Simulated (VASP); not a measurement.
Here is the system:

```
Rh
1.0
    5.40765     0.00000     0.00000
    0.00000     5.40765     0.00000
    0.00000     0.00000    19.82330
Rh
16
Cartesian
  1.35191   1.35191   7.04381
  4.05574   1.35191   7.04381
  1.35191   4.05574   7.04381
  4.05574   4.05574   7.04381
  0.00000   0.00000   8.95571
  2.70382   0.00000   8.95571
  0.00000   2.70382   8.95571
  2.70382   2.70382   8.95571
  1.35191   1.35191  10.86759
  4.05574   1.35191  10.86759
  1.35191   4.05574  10.86759
  4.05574   4.05574  10.86759
  0.00000   0.00000  12.77949
  2.70382   0.00000  12.77949
  0.00000   2.70382  12.77949
  2.70382   2.70382  12.77949
```

Level of theory: PBE GGA, VASP's PBE PAW potentials (set 64) (plane waves; VASP). Numerical set-up: PREC = Normal, EDIFF = 1E-5, 400 eV cut-off, 5×5×1 Γ-centred mesh, first-order Methfessel-Paxton smearing of 0.10 eV, potentials Rh.

The ions are relaxed. What does this cell relax into?

```
Rh
1.0
    5.40765     0.00000     0.00000
    0.00000     5.40765     0.00000
    0.00000     0.00000    19.82330
Rh
16
Cartesian
  1.35191   1.35191   7.10173
  4.05574   1.35191   7.10173
  1.35191   4.05574   7.10173
  4.05574   4.05574   7.10173
  0.00000   0.00000   8.94245
  2.70382   0.00000   8.94245
  0.00000   2.70382   8.94245
  2.70382   2.70382   8.94245
  1.35191   1.35191  10.88085
  4.05574   1.35191  10.88085
  1.35191   4.05574  10.88085
  4.05574   4.05574  10.88085
  0.00000   5.40765  12.72156
  2.70382   0.00000  12.72156
  0.00000   2.70382  12.72156
  2.70382   2.70382  12.72156
```

How much energy does the relaxation gain?

The energy (σ→0) changes by -7.9 meV/atom, in 5 ionic steps.

```csv
step,E(σ→0) (eV),max force (eV/Å),pressure (GPa),volume (Å³)
1,-107.3555,0.442,-3.39,579.69
2,-107.4426,0.247,-2.88,579.69
3,-107.4598,0.130,-2.48,579.69
4,-107.4713,0.093,-2.27,579.69
5,-107.4812,0.023,-1.92,579.69
```

The cell is a thin slab with vacuum, built from Rh (fcc): (100) face.
